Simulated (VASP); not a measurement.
Computed with PBE GGA, VASP's PBE PAW potentials (set 64) (plane waves; VASP).

The input files of a VASP run:

**KPOINTS**
```
Automatic mesh
0
Gamma
4 4 2
0 0 0
```

INCAR:
```
# general
SYSTEM   =  SnSe2
PREC     =  Normal
ENCUT    =  500   # plane-wave cut-off (eV)
LREAL    =  .FALSE.   # projection in real space or not
LASPH    =  .TRUE.   # aspherical one-centre terms
NBANDS   =  132

# electronic loop
EDIFF    =  1E-8
NELM     =  1
ALGO     =  Exact

# smearing
ISMEAR   =  0
SIGMA    =  0.01

# functional
GGA      =  PE   # PBE

# output
LWAVE    =  .TRUE.
LCHARG   =  .FALSE.

# other
LOPTICS  =  .TRUE.
```

**POSCAR**
```
SnSe2
1
    3.8419000000     0.0000000000     0.0000000000
   -1.9209500000     3.3271830000     0.0000000000
    0.0000000000     0.0000000000     6.4858800000
Sn Se
1 2
Direct
  0.0000000000   0.0000000000   0.0000000000
  0.6666670000   0.3333330000   0.7571000000
  0.3333330000   0.6666670000   0.2429000000
```

POTCAR, in this order: Sn_d_GW Se_GW (PBE.64 set). Program: vasp_std. Read from the step before: WAVECAR.

Output of the run:

OSZICAR:
```
       N       E                     dE             d eps       ncg     rms          rms(c)
DIA:   1    -0.117620478509E+02   -0.11762E+02    0.00000E+00     0   0.000E+00
   1 F= -.11762048E+02 E0= -.11762048E+02  d E =-.163848E-77
 imaginary and real dielectric function
```

### OUTCAR
```


 plasma frequency squared (from intraband transitions) (eV^2)
  --------------------------------------------------------------------------------------
       0.000      -0.000       0.000
       0.000       0.000       0.000
      -0.000      -0.000       0.000

 plasma frequency squared (from interband transitions, int dw w eps(2)(w)) (eV^2)
  --------------------------------------------------------------------------------------
     499.069       0.000      -0.000       0.000       0.000       0.000
      -0.000      -0.000     499.069       0.000      -0.000      -0.000
       0.000      -0.000      -0.000       0.000     468.981       0.000
```
(Selected blocks of OUTCAR.)

**OUTCAR**
```
 val. band max:        2.5717249452   @ k =   0.2500   0.0000   0.0000

 cond. band min:       3.3662348105   @ k =   0.5000   0.0000   0.5000



 k-point     1 :       0.0000    0.0000    0.0000
  band No.  band energies     occupation
      1     -18.5631      2.00000
      2     -18.5631      2.00000
      3     -18.5354      2.00000
      4     -18.5215      2.00000
      5     -18.5215      2.00000
      6     -10.9646      2.00000
      7      -9.4494      2.00000
      8      -3.2647      2.00000
      9       2.1133      2.00000
     10       2.1133      2.00000
     11       2.3853      2.00000
     12       2.4349      2.00000
     13       2.4349      2.00000
     14       3.6811      0.00000
     15       5.7027      0.00000
     16       7.2638      0.00000
     17       7.2638      0.00000
     18      10.3949      0.00000
     19      11.5870      0.00000
     20      11.5870      0.00000
     21      11.8475      0.00000
     22      12.8602      0.00000
     23      13.5367      0.00000
     24      13.5367      0.00000
     25      14.2218      0.00000
     26      14.2218      0.00000
     27      14.7668      0.00000
     28      14.8218      0.00000
     29      20.1341      0.00000
     30      20.2227      0.00000
     31      20.2227      0.00000
     32      21.3843      0.00000
     33      22.0831      0.00000
     34      22.0831      0.00000
     35      22.9526      0.00000
     36      22.9527      0.00000
     37      23.4912      0.00000
     38      23.4912      0.00000
     39      23.8456      0.00000
     40      26.4176      0.00000
     41      28.1411      0.00000
     42      28.8223      0.00000
     43      29.1163      0.00000
     44      30.3455      0.00000
     45      30.3455      0.00000
     46      31.9306      0.00000
     47      31.9306      0.00000
     48      32.5801      0.00000
     49      32.7661      0.00000
     50      32.7661      0.00000
     51      34.5431      0.00000
     52      34.8852      0.00000
...
```

This step diagonalises the Hamiltonian once, starting from the orbitals of the step before, and has no self-consistency loop of its own, so its total energy is only as good as the convergence of that earlier step. Unless said otherwise, spin-orbit coupling is left out, though it shifts the bands of the heavy elements here.

The structure comes from a computed database's SnSe2 entry (P-3m1); how it stands against other phases isn't given here. The cell was not relaxed at this level. The k-mesh is coarse (spacing up to 0.48 per Å, 2π included), so the numbers may not be converged in it.
